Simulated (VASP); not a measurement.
Input of a VASP 6.6.1 run:

The input INCAR:

```
ALGO = Normal ; EDIFF = 1E-6
ENCUT = 520 ; GGA = PE
ISIF = 2 ; ISMEAR = 0
IVDW = 2 ; LASPH = T
LCHARG = T ; LELF = T
LORBIT = 11 ; LREAL = F
LVACPOTAV = T ; LVHAR = T
LWAVE = F ; NELM = 100
PREC = Accurate ; SIGMA = 0.01
```

KPOINTS

```
k-points
0
Gamma
  1 1 1
```

File POSCAR:

```
SiH3I
1.0
   13.0000000000      0.0000000000      0.0000000000
    0.0000000000     12.0000000000      0.0000000000
    0.0000000000      0.0000000000     12.0000000000
Si I H
1 1 3
Direct
    0.4589038500      0.4857041700      0.5032458300
    0.6183884600      0.4029875000      0.5711708300
    0.3836115400      0.4873458300      0.5958458300
    0.4200038500      0.4169541700      0.4098208300
    0.4811423100      0.6005125000      0.4649125000
```

Potentials or basis: VASP PAW PBE potentials, release 64 (Si, I, H).

Launch:

```bash
$ cat potpaw_PBE.64/Si/POTCAR potpaw_PBE.64/I/POTCAR potpaw_PBE.64/H/POTCAR > POTCAR
$ mpirun -np 1 vasp_gam > vasp.out
```

Q: Predict the Hirshfeld charges.

A: Si +0.26; I -0.07; H -0.06 e.

Q: Predict the dispersion energy per atom.

A: -0.004 eV.

Q: What does it give for the largest force?

A: 0.261 eV/Å.

Q: Estimate the gap between the frontier levels.

A: 4.92 eV.

Forces in eV/Å, atoms in the order of the input:
```
Si  -0.054  0.028 -0.023
I    0.222 -0.107  0.088
H   -0.113  0.010  0.102
H   -0.066 -0.073 -0.116
H    0.011  0.142 -0.051
```

Caveat: spin-orbit coupling is left out, which moves the levels of the heavy elements.

Timing: the VASP run behind this (5 atoms in its input) needed 2.5 min on one MPI rank of Intel Xeon Platinum 8488C (Sapphire Rapids). The host was shared with other jobs.
